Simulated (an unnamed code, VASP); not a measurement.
# TiO2 (P4_2/mnm): VASP beside the unnamed code, part 2 of 2

Wanted: the spread between two codes on one cell, functional and k mesh. The cell is taken from a series of runs on this material, whose earlier steps may have relaxed, scaled, displaced or heated it; both programs get it as it stands.

VASP 6.6.1 and the unnamed code.

So far: Set-up; VASP: relaxation of cell and atoms, PBEsol.

### 3. The unnamed code: relaxation of cell and atoms, PBEsol

Level of this step: the unnamed code beside VASP: Kohn-Sham DFT, plane waves, PBEsol (unnamed code).

The unnamed code runs on its PAW soft_1 files.

The same cell, functional and mesh now go to the unnamed code.

Contents of input.yaml:

```yaml
crystal:
  lattice:
    - [4.59, 0.0, 0.0]
    - [0.0, 4.59, 0.0]
    - [0.0, 0.0, 2.95]
  atoms:
    - { symbol: Ti, position: [0.0, 0.0, 0.0] }
    - { symbol: Ti, position: [0.5, 0.5, 0.5] }
    - { symbol: O, position: [0.305, 0.305, 0.0] }
    - { symbol: O, position: [0.695, 0.695, 0.0] }
    - { symbol: O, position: [0.195, 0.805, 0.5] }
    - { symbol: O, position: [0.805, 0.195, 0.5] }
basis:
  ecutwfc: 420
  xc_grid: 2
hamiltonian:
  xc: pbesol
  pseudopotentials: { kind: paw, paw: { folder: soft_1 }, xc_functional: pbe }
kpoints:
  mp_grid: { grid: [6, 6, 9] }
scf:
  occupations: { method: fixed }
  max_iter: 100
relax:
  f_tol: 0.005
  max_steps: 60
  cell: {}
output:
  forces: true
  stress: true
checkpoint:
  write: "../cell.run"
  compress: false
  write_wavefunctions: false
  write_every: 100000
```

Command:

```bash
dft run input.yaml --threads 32 --pin off --max-ram 84787MiB --backend cuda --events-out ev --progress --plain --runs-dir out --max-vram 78GiB
```

Numbers of over 12 decimals in the logs are rounded to 6 here.

Output:

```text
Engine: dft, aarch64-unknown-linux-gnu
Pseudopotentials: kind: paw
Pseudopotential: Ti, paw, valence charge 12, recommended cutoff 420 eV (normal), soft_1/Ti.paw
Pseudopotential: O, paw, valence charge 6, recommended cutoff 420 eV (normal), soft_1/O.paw
Functional definition: PBEsol
  exchange = pbesol_x
  correlation = pbesol_c
[...]
Crystal: 6 atoms, lattice volume = 62.151 Å³
Basis set: ecut = 420 eV, 1217 PW (Γ), exchange–correlation on 64×64×40 points (8 copies of the dense FFT grid, shifted against one another)
Bands: 30, of which v1, the nominal top of the filled ones, is band 24 counted from 1 (23 counted from 0)
Symmetry: 16 space group operations
Space group: P42/mnm (ITA 136), of the structure as read, at distance tolerance 4.0e-5 Å
k-points: 50 of 324
Non-local potential: Ti, projectors of the file, l = 0: 3, l = 1: 2, l = 2: 3, l = 3: 1
Non-local potential: O, projectors of the file, l = 0: 2, l = 1: 2, l = 2: 1
PAW form: soft (Blöchl's): semilocal exchange-correlation on the pseudo side does not see the compensation charge
PAW frozen core: Ti, regenerated for the run's functional, and the local potential with it (the file was generated under x = pbe(κ = 0.804, μ = 0.219515), c = pbe(β = 0.066725))
PAW frozen core: O, regenerated for the run's functional, and the local potential with it (the file was generated under x = pbe(κ = 0.804, μ = 0.219515), c = pbe(β = 0.066725))
PAW one-centre angular grid: Ti, 590 points (default); XC on 64 Gauss nodes
PAW one-centre angular grid: O, 110 points (default); XC on 64 Gauss nodes
Initial density: superposition of atomic densities (chi_scale 0.1, normalization cell, long waves kept (reshape's long-wave potential 0.00 eV rms))
Initial wavefunctions: pseudopotential atomic-orbital guess
[...]
Functional: x = pbesol(κ = 0.804, μ = 0.123457), c = pbesol(β = 0.046)
SCF iter   1: F=—  HF=-7199.757230 eV  |Δ(HF+E_count)|=         —  Δρ=5.53e-2  dr2=1.77e0  Hψ=4816
preconditioner: auto → Resta (q_TF=auto, 2.613 Å⁻¹)  ε∞=8.6  [insulator: Δε(μ)=1.987 eV  Ē_g=9.643 eV  n_scr=18 (ndim 8)  ℏωp=26.6 eV  f_vac=0.000  ε∞_Penn≈8.6]
SCF iter   2: F=—  HF=-7199.675319 eV  |Δ(HF+E_count)|=   8.19e-2  Δρ=3.37e-2  dr2=5.54e-1  Hψ=2866
[...]
SCF iter   9: F=-7199.624612 eV  HF=-7199.624612 eV  |Δ(HF+E_count)|=   2.51e-9  Δρ=1.60e-6  dr2=1.10e-9  Hψ=4528
SCF 1 converged in 9 iterations: F = -7199.624612 eV  dr2 = 1.10e-9
  greatest PAW one-centre occupation: 0.998 electrons in one spin orbital (limit 2), on the Ti atom at site 1 (counted from 0), in its partial waves of l = 0
relax step   1: F+E_penalty+E_count = -7199.62461226 eV  Δ(F+E_penalty+E_count) = +0.000e0 eV  max|allowed force component| = 4.125e-2 eV/Å  Δτ_max = 0.0000 Å  P = -0.718 GPa  Ω = 62.151 Å³  (9 SCF iters, dr2 threshold 1.00e-7 eV, accepted)
[...]
relax step   2: F+E_penalty+E_count = -7199.62636684 eV  Δ(F+E_penalty+E_count) = -1.755e-3 eV  max|allowed force component| = 7.056e-3 eV/Å  Δτ_max = 0.0040 Å  P = -0.201 GPa  Ω = 62.027 Å³  energy of the carried Pulay correction = +3.657e-4 eV  (4 SCF iters, dr2 threshold 6.00e-7 eV, accepted)
[...]
relax step   3: F+E_penalty+E_count = -7199.62659049 eV  Δ(F+E_penalty+E_count) = -2.236e-4 eV  max|allowed force component| = 2.705e-3 eV/Å  Δτ_max = 0.0005 Å  P = -0.034 GPa  Ω = 61.981 Å³  energy of the carried Pulay correction = +5.008e-4 eV  (4 SCF iters, dr2 threshold 2.24e-7 eV, accepted)
[...]
relax step   4: F+E_penalty+E_count = -7199.62663062 eV  Δ(F+E_penalty+E_count) = -4.013e-5 eV  max|allowed force component| = 2.248e-3 eV/Å  Δτ_max = 0.0001 Å  P = +0.005 GPa  Ω = 61.968 Å³  energy of the carried Pulay correction = +5.368e-4 eV  (5 SCF iters, dr2 threshold 7.56e-9 eV, accepted)
[...]
relax step   5: F+E_penalty+E_count = -7199.62623621 eV  Δ(F+E_penalty+E_count) = +3.944e-4 eV  max|allowed force component| = 2.192e-3 eV/Å  Δτ_max = 0.0000 Å  P = -0.010 GPa  Ω = 61.968 Å³  stress off target by 1.91e-2 GPa  SCF on the basis re-selected at this cell (its energy is not comparable with the rows above)  (5 SCF iters)
basis re-selected at this cell: Δ(F+E_penalty+E_count) = +3.944e-4 eV, ΔP = -0.015 GPa vs the last step (what re-selecting the basis moved, of the pressure what is left beyond the Pulay correction that the steps carried, after the strain that the cell walked since its last selection, with what the two solves' SCF thresholds leave and, on support functions, any second-order correction that the steps lacked; it is no m
SCF converged after 5 iterations
Free energy (F): -7199.626236 eV
Harris-Foulkes:  -7199.626236 eV  (|F-HF|=8.19e-11)
Internal energy: -7199.626236 eV  (E = F + TS)
E sigma→0 (E₀):  -7199.626236 eV
Fermi energy:    9.032392 eV
--- Per-component energies (eV) ---
  E_band       = -392.914334
  E_kinetic    = 1229.708187
  E_local      = -3180.219363  (includes V_loc(G=0)·N_el)
  E_nonlocal   = 326.964519
  E_hartree    = 1198.555692
  E_xc         = -514.715170
  E_vxc        = -654.788933  (∫ρ·V_xc dr)
  E_paw        = -2656.965853  (= ΣΔE_a)
  E_vpaw       = -511.692846  (= ΣTr[D̂ρ^β])
  E_aug_tail   = 0.002915  (compensation charges beyond the density's cutoff)
  E_ewald      = -3603.377083
  E_core_change = 0.419921  (= ΣΔE_core)
  E_smearing   = -0.000000  (= −TS)
  E_closure    = 0.000000  (closes the sum)
  Σ components = -7199.626236   (vs F -7199.626236, Δ=0.00e0)
--- Forces (eV/Å), atoms counted from 1 ---
  atom   1  Ti     0.00000000     0.00000000     0.00000000
  atom   2  Ti    -0.00000000    -0.00000000     0.00000000
  atom   3  O     -0.00219164    -0.00219164     0.00000000
  atom   4  O      0.00219164     0.00219164     0.00000000
  atom   5  O      0.00219164    -0.00219164     0.00000000
  atom   6  O     -0.00219164     0.00219164     0.00000000
  max |Σ_I F_I| component: 2.60e-18 eV/Å
--- Stress (GPa, compression-positive) ---
       -0.005192       0.000000       0.000000
        0.000000      -0.005192       0.000000
        0.000000       0.000000      -0.019058
  P = ⅓ Tr σ = -0.0098 GPa (-0.098 kbar)
--- Band table (eV; the first three rows and the last of 50) ---
  k-point 0: bands = ["-47.5228", "-47.5047", "-23.9713", "-23.9713", "-23.7957", "-23.7957", "-23.7528", "-23.7155", "-9.1301", "-7.9313", "-7.1572", "-7.1572", "3.1738", "3.6079", "3.9902", "5.1908"
  k-point 1: bands = ["-47.5169", "-47.4999", "-23.9563", "-23.9563", "-23.8111", "-23.7929", "-23.7929", "-23.7768", "-8.9952", "-7.8527", "-7.2222", "-7.2222", "3.3597", "3.7496", "4.1361", "5.0301"
  k-point 2: bands = ["-47.5018", "-47.4879", "-23.9559", "-23.9296", "-23.9171", "-23.9171", "-23.7867", "-23.7867", "-8.6354", "-7.6681", "-7.3862", "-7.3862", "3.8527", "4.1111", "4.5649", "4.8694"
  k-point 49: bands = ["-47.4692", "-47.4692", "-24.2116", "-24.2116", "-23.8309", "-23.8309", "-23.7908", "-23.7908", "-7.7885", "-7.7885", "-7.5102", "-7.5102", "4.2064", "4.2064", "4.4170", "4.4170
--- Relaxed structure (4 steps of the walk, 4 accepted, 1 SCFs on fresh bases) ---
  F+E_penalty+E_count = -7199.62623621 eV   max|allowed force component| = 2.192e-3 eV/Å   (the final SCF, on the basis selected at the relaxed cell)
  cell:  # Å, volume = 61.9684 Å³
    - [4.591664, 0, 0.0]
    - [0, 4.591664, 0.0]
    - [0.0, 0.0, 2.939205]
  atoms:
    - { symbol: Ti, position: [0, 0, 0.0] }
    - { symbol: Ti, position: [0.500000, 0.500000, 0.500000] }
    - { symbol: O, position: [0.304449, 0.304449, 0.0] }
    - { symbol: O, position: [0.695551, 0.695551, 0.0] }
    - { symbol: O, position: [0.195551, 0.804449, 0.500000] }
    - { symbol: O, position: [0.804449, 0.195551, 0.500000] }
```

Wall time 2.9 s (1 × NVIDIA GB200 (shared by up to 2 runs) with 32 threads of Arm Neoverse V2, shared host); peak memory 0.97 GiB.

The column dr2 measures how far the density is from self-consistency, as an energy; F and HF (Harris–Foulkes) agree once it is small.

### 4. Comparison

Known differences besides the potentials themselves: fixed occupations in the unnamed code, narrow Gaussian smearing in VASP; the cutoff is 420 eV in the unnamed code and 600 eV in VASP; the unnamed code makes its cores anew for this functional, VASP keeps those of its PBE data sets; the unnamed code adds a Pulay correction to the stress that steers its cell, VASP none. Total energies have different zeros and are not compared.

The two programs side by side:

```tsv
quantity	unnamed code	VASP	difference
volume (Å³)	61.97	62.05	-0.13 %
edge a after relaxation, in the typed setting (Å)	4.592	4.592	-0.02 %
edge c after relaxation, in the typed setting (Å)	2.939	2.942	-0.09 %
```

### 5. Results

```
difference in volume (relaxation of cell and atoms, PBEsol) : -0.13 %
```

The difference in volume is -0.13 % (relaxation of cell and atoms, PBEsol), within the 1.2 % picked in this series as the mark of a large difference, as far as the stopping tolerances let one tell. Such differences can come from data sets, numerical settings and the points named under the comparisons, not from the functional's error against experiment.

[Lines on the potential files, build, host, timing and source positions are cut from VASP's logs without a mark.]

[Logs are printed without paths, hosts, clocks, repeated set-up lines and the standing remarks that a program may print on its own settings, such as how far it seeks lower states.]

[Hosts, paths, dates, database ids (printed as entryN), source tags and the programs' standing remarks are cut or masked in the printed files.]

[VASP runs that did not converge can be left out without a line of their own.]
